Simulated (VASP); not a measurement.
```xyz
63
Lattice="7.1466 0.0000 0.0000 0.0000 7.1466 0.0000 0.0000 0.0000 7.1466" Properties=species:S:1:pos:R:3 pbc="T T T"
C      3.5733     0.0000     0.0000
C      4.4890     0.9412     0.8972
C      5.3600     1.7438    -0.0232
C      6.2532     2.6979     0.9237
C      5.3480    -0.0435     1.7654
C      6.2943     0.8646     2.6752
C      0.0000     0.0000     0.0000
C      0.8933     0.8933     0.8933
C      1.7866     1.7866     0.0000
C      2.7050     2.6969     0.8901
C      3.5437     3.5724    -0.0128
C      4.4643     4.4532     0.9272
C      5.3599     5.3599     0.0000
C      6.2532     6.2532     0.8933
C      1.7866     0.0000     1.7866
C      2.7019     0.8846     2.7207
C      3.5413     1.8108     1.7789
C      5.3525     3.5867     1.7889
C      6.2447     4.4166     2.6391
C      3.5943     0.0024     3.5929
C      4.5122     0.9116     4.4218
C      5.3408     1.7959     3.5467
C      6.2998     2.7245     4.5015
C      5.3599     0.0000     5.3599
C      6.2532     0.8933     6.2532
C      0.0000     3.5733     0.0000
C      0.8933     4.4666     0.8933
C      1.7866     5.3599     0.0000
C      2.6800     6.2532     0.8933
C      0.0000     1.7866     1.7866
C      0.8933     2.6800     2.6800
C      1.8243     3.5509     1.7842
C      2.7097     4.4884     2.6446
C      3.5892     5.3168     1.7723
C      4.4666     6.2532     2.6800
C      0.0000     0.0000     3.5733
C      0.8933     0.8933     4.4666
C      1.7421     1.7908     3.5841
C      2.7129     2.7242     4.4293
C      4.4390     4.4741     4.4335
C      5.3882     5.3957     3.5266
C      6.2532     6.2532     4.4666
C      1.7866     0.0000     5.3599
C      2.6800     0.8933     6.2532
C      3.5952     1.8212     5.3267
C      4.4666     2.6800     6.2532
C      5.3263     3.5267     5.3380
C      6.2532     4.4666     6.2532
C      0.0000     5.3599     1.7866
C      0.8933     6.2532     2.6800
C      0.0000     3.5733     3.5733
C      0.8933     4.4666     4.4666
C      1.7866     5.3599     3.5733
C      2.6800     6.2532     4.4666
C      0.0000     1.7866     5.3599
C      0.8933     2.6800     6.2532
C      1.7866     3.5733     5.3599
C      2.6800     4.4666     6.2532
C      3.5733     5.3599     5.3599
C      4.4666     6.2532     6.2532
C      0.0000     5.3599     5.3599
C      0.8933     6.2532     6.2532
N      3.5463     3.5892     3.5365
```

Method: PBE GGA, VASP's PBE PAW potentials (set 64) (plane waves; VASP). Run with PREC = Normal, LREAL = Auto, ISYM = 0, EDIFF = 1E-5, 400 eV cut-off, 1×1×1 Γ-centred mesh, Gaussian smearing of 0.050 eV, potentials C N. Starting moments (MAGMOM): 63*0.0476. The cell's moment is fixed (NUPDOWN = 3). The cell is neutral, so this is the quartet, an excited state of the nitrogen–vacancy centre, whose neutral ground state is a doublet. The atoms around the defect start slightly displaced from their lattice sites.

The supercell is sampled at Γ alone, which is coarse: total energies, pressure and levels can be off, energies of defects by several tenths of an eV.

Q: The ions are relaxed. Give the cell that the relaxation ends in.

A: 
```xyz
63
Lattice="7.1466 0.0000 0.0000 0.0000 7.1466 0.0000 0.0000 0.0000 7.1466" Properties=species:S:1:pos:R:3 pbc="T T T"
C      3.5739     7.1416     7.1362
C      4.4688     0.8990     0.8939
C      5.3590     1.7907     7.1458
C      6.2506     2.6803     0.8940
C      5.3592     0.0044     1.7856
C      6.2512     0.8985     2.6755
C      7.1460     0.0036     7.1455
C      0.8942     0.8936     0.8891
C      1.7798     1.7902     7.1341
C      2.6922     2.6706     0.8957
C      3.5805     3.5693     0.0028
C      4.4790     4.4574     0.8956
C      5.3596     5.3699     7.1340
C      6.2554     6.2553     0.8889
C      1.7794     7.1390     1.7850
C      2.6924     0.9012     2.6655
C      3.4889     1.6994     1.6942
C      5.4502     3.6601     1.6941
C      6.2485     4.4571     2.6655
C      3.5811     0.0087     3.5640
C      4.4801     0.9013     4.4520
C      5.4521     1.6986     3.6555
C      6.2490     2.6702     4.4525
C      5.3603     7.1392     5.3655
C      6.2558     0.8937     6.2511
C      0.0080     3.5757     7.1363
C      0.9022     4.4666     0.8956
C      1.7888     5.3607     0.0017
C      2.6825     6.2470     0.8953
C      7.1453     1.7907     1.7857
C      0.8955     2.6803     2.6752
C      1.7995     3.5646     1.7960
C      2.6896     4.4604     2.7026
C      3.5855     5.3500     1.7957
C      4.4693     6.2544     2.6750
C      0.0090     7.1412     3.5713
C      0.9034     0.9008     4.4623
C      1.8001     1.8019     3.5592
C      2.6900     2.7090     4.4540
C      4.4408     4.4600     4.4539
C      5.3485     5.3502     3.5588
C      6.2492     6.2467     4.4618
C      1.7893     0.0072     5.3556
C      2.6832     0.9011     6.2412
C      3.5860     1.8022     5.3440
C      4.4691     2.6804     6.2489
C      5.3482     3.5642     5.3438
C      6.2487     4.4667     6.2412
C      0.0102     5.3699     1.7851
C      0.8973     6.2521     2.6745
C      7.1418     3.5692     3.5643
C      0.8884     4.4675     4.4624
C      1.7804     5.3701     3.5768
C      2.6824     6.2621     4.4624
C      0.0109     1.7896     5.3658
C      0.8972     2.6793     6.2475
C      1.7800     3.5823     5.3646
C      2.6823     4.4674     6.2564
C      3.5677     5.3699     5.3644
C      4.4703     6.2524     6.2473
C      7.1430     5.3607     5.3554
C      0.8946     6.2552     6.2498
N      3.5043     3.6461     3.6394
``` The cell ends with 3.00 μB, on the first 30 sites 0.04 0.00 0.01 0.00 0.01 0.00 0.01 0.00 0.04 -0.01 0.01 -0.01 0.04 0.00 0.04 -0.01 0.40 0.40 -0.01 0.01 -0.01 0.40 -0.01 0.04 0.00 0.04 0.00 0.01 0.00 0.01 μB.

Q: How much energy does the relaxation gain?

A: The energy (σ→0) changes by -34.2 meV/atom, in 12 ionic steps.

The cell is a supercell with a defect, built from C (diamond): N_C-vac_C.
